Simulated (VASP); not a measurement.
Output of a VASP run:

OUTCAR:
```
 ion  position               nearest neighbor table
   1  0.000  0.000  0.000-   2 2.20   2 2.20   2 2.20   2 2.20   2 2.20   2 2.20
   2  0.500  0.500  0.500-   1 2.20   1 2.20   1 2.20   1 2.20   1 2.20   1 2.20
  LATTYP: Found a face centered cubic cell.
 ALAT       =     4.4096850070
 Subroutine PRICEL returns:
 Original cell was already a primitive cell.
 Subroutine GETGRP returns: Found 48 space group operations
The static configuration has the point symmetry O_h .
The dynamic configuration has the point symmetry O_h .
 Subroutine INISYM returns: Found 48 space group operations
 Subroutine IBZKPT returns following result:
 Found    104 irreducible k-points:

 Following reciprocal coordinates:
            Coordinates               Weight
  0.000000  0.000000  0.000000      1.000000
  0.071429  0.000000  0.000000      8.000000
  0.142857  0.000000  0.000000      8.000000
  0.214286  0.000000  0.000000      8.000000
  0.285714  0.000000  0.000000      8.000000
  0.357143  0.000000  0.000000      8.000000
  0.428571  0.000000  0.000000      8.000000
  0.500000  0.000000  0.000000      4.000000
  0.071429  0.071429  0.000000      6.000000
  0.142857  0.071429  0.000000     24.000000
  0.214286  0.071429  0.000000     24.000000
  0.285714  0.071429  0.000000     24.000000
  0.357143  0.071429  0.000000     24.000000
  0.428571  0.071429  0.000000     24.000000
  0.500000  0.071429  0.000000     24.000000
 -0.428571  0.071429  0.000000     24.000000
 -0.357143  0.071429  0.000000     24.000000
 -0.285714  0.071429  0.000000     24.000000
 -0.214286  0.071429  0.000000     24.000000
 -0.142857  0.071429  0.000000     24.000000
 -0.071429  0.071429  0.000000     12.000000
  0.142857  0.142857  0.000000      6.000000
  0.214286  0.142857  0.000000     24.000000
  0.285714  0.142857  0.000000     24.000000
  0.357143  0.142857  0.000000     24.000000
  0.428571  0.142857  0.000000     24.000000
  0.500000  0.142857  0.000000     24.000000
 -0.428571  0.142857  0.000000     24.000000
 -0.357143  0.142857  0.000000     24.000000
 -0.285714  0.142857  0.000000     24.000000
 -0.214286  0.142857  0.000000     24.000000
 -0.142857  0.142857  0.000000     12.000000
  0.214286  0.214286  0.000000      6.000000
  0.285714  0.214286  0.000000     24.000000
  0.357143  0.214286  0.000000     24.000000
  0.428571  0.214286  0.000000     24.000000
  0.500000  0.214286  0.000000     24.000000
 -0.428571  0.214286  0.000000     24.000000
 -0.357143  0.214286  0.000000     24.000000
 -0.285714  0.214286  0.000000     24.000000
   k-points           NKPTS =    104   k-points in BZ     NKDIM =    104   number of bands    NBANDS=     12
   number of dos      NEDOS =    301   number of ions     NIONS =      2
   total plane-waves  NPLWV =  13824
   dimension x,y,z NGX =    24 NGY =   24 NGZ =   24
   dimension x,y,z NGXF=    48 NGYF=   48 NGZF=   48
   ions per type =               1   1
   PREC   = accura    normal or accurate (medium, high low for compatibility)
   ISTART =      0    job   : 0-new  1-cont  2-samecut
   ICHARG =      2    charge: 1-file 2-atom 10-const
   ISPIN  =      1    spin polarized calculation?
   LNONCOLLINEAR =      F non collinear calculations
   LSORBIT =      F    spin-orbit coupling
   INIWAV =      1    electr: 0-lowe 1-rand  2-diag
   ENCUT  =  520.0 eV  38.22 Ry    6.18 a.u.   5.80  5.80  5.80*2*pi/ulx,y,z
   NELM   =    100;   NELMIN=  2; NELMDL= -5     # of ELM steps
   EDIFF  = 0.1E-06   stopping-criterion for ELM
   LREAL  =      F    real-space projection
   NLSPLINE    = F    spline interpolate recip. space projectors
   LMAXMIX     =    4 max onsite mixed and CHGCAR
   VOSKOWN=      0    Vosko Wilk Nusair interpolation
   EDIFFG = 0.1E-05   stopping-criterion for IOM
   NSW    =      0    number of steps for IOM
   NBLOCK =      1;   KBLOCK =      1    inner block; outer block
   IBRION =     -1    ionic relax: 0-MD 1-quasi-New 2-CG
...
```

### OSZICAR
```
       N       E                     dE             d eps       ncg     rms          rms(c)
DAV:   1     0.151550435547E+03    0.15155E+03   -0.93593E+03  2496   0.143E+03
DAV:   2    -0.131943867398E+02   -0.16474E+03   -0.15826E+03  2824   0.501E+02
DAV:   3    -0.224823172844E+02   -0.92879E+01   -0.88129E+01  3640   0.940E+01
DAV:   4    -0.230673240196E+02   -0.58501E+00   -0.58222E+00  3876   0.238E+01
DAV:   5    -0.230845138331E+02   -0.17190E-01   -0.17149E-01  3716   0.352E+00    0.136E+01
DAV:   6    -0.195342911239E+02    0.35502E+01   -0.17629E+01  3828   0.381E+01    0.394E+00
DAV:   7    -0.194586227195E+02    0.75668E-01   -0.57565E-01  3360   0.838E+00    0.244E+00
DAV:   8    -0.194631807585E+02   -0.45580E-02   -0.10003E-01  3388   0.352E+00    0.615E-01
DAV:   9    -0.194609004756E+02    0.22803E-02   -0.24066E-02  3596   0.113E+00    0.307E-01
DAV:  10    -0.194611386608E+02   -0.23819E-03   -0.15603E-03  3576   0.529E-01    0.101E-01
DAV:  11    -0.194610619468E+02    0.76714E-04   -0.49823E-04  3428   0.171E-01    0.241E-02
DAV:  12    -0.194610618331E+02    0.11369E-06   -0.22456E-05  3768   0.764E-02    0.734E-03
DAV:  13    -0.194610615264E+02    0.30672E-06   -0.79496E-07  3572   0.869E-03    0.542E-03
DAV:  14    -0.194610616010E+02   -0.74644E-07   -0.78859E-07  3728   0.108E-02
   1 F= -.19461062E+02 E0= -.19460760E+02  d E =-.905342E-03
```

### OUTCAR
```
------------------------ aborting loop because EDIFF is reached ----------------------------------------
  FORCE on cell =-STRESS in cart. coord.  units (eV):
  Direction    XX          YY          ZZ          XY          YZ          ZX
  --------------------------------------------------------------------------------------
  Total        2.7217846      2.7217846      2.7217846      0.0000000      0.0000000     -0.0000000
  in kB      203.4237324    203.4237324    203.4237324      0.0000000      0.0000000     -0.0000000
  external PRESSURE =     203.4237324 kB  Pullay stress =       0.0000000 kB
  volume of cell :       21.44
      direct lattice vectors                 reciprocal lattice vectors
     0.000000000  2.204842504  2.204842504    -0.226773567  0.226773567  0.226773567
     2.204842504  0.000000000  2.204842504     0.226773567 -0.226773567  0.226773567
     2.204842504  2.204842504  0.000000000     0.226773567  0.226773567 -0.226773567
  FREE ENERGIE OF THE ION-ELECTRON SYSTEM (eV)
  ---------------------------------------------------
  free  energy   TOTEN  =       -19.4610616010 eV

  energy  without entropy=      -19.4601562592  energy(sigma->0) =      -19.46075982
```
(Selected blocks of OUTCAR.)

POSCAR:
```
NbC
1
    0.0000000000     2.2048425035     2.2048425035
    2.2048425035     0.0000000000     2.2048425035
    2.2048425035     2.2048425035     0.0000000000
Nb C
1 1
Direct
  0.0000000000   0.0000000000   0.0000000000
  0.5000000000   0.5000000000   0.5000000000
```

Problem. Write an INCAR and KPOINTS that could have produced this output.

Solution. One answer among several that fit: the input of the run itself, RPBE GGA, plane waves, VASP's PBE PAW potentials (set 64).

KPOINTS:
```
Automatic mesh
0
Gamma
14 14 14
0 0 0
```

**INCAR**
```
ALGO=Normal
EDIFF=1E-7
ENCUT=520
GGA=RP
ISIF=2
ISMEAR=1
LASPH=.TRUE.
LCHARG=.FALSE.
LMAXMIX=4
LREAL=.FALSE.
LWAVE=.FALSE.
NELM=100
PREC=Accurate
SIGMA=0.1
SYSTEM=NbC
```

POTCAR, in this order: Nb_sv C (PBE.64 set). Program: vasp_std.

The compound is NbC in the rock salt structure. This cell is one point of a volume scan, at 0.94 of the reference volume. The electron count is odd and the run is not spin-polarised, which forces a metal.
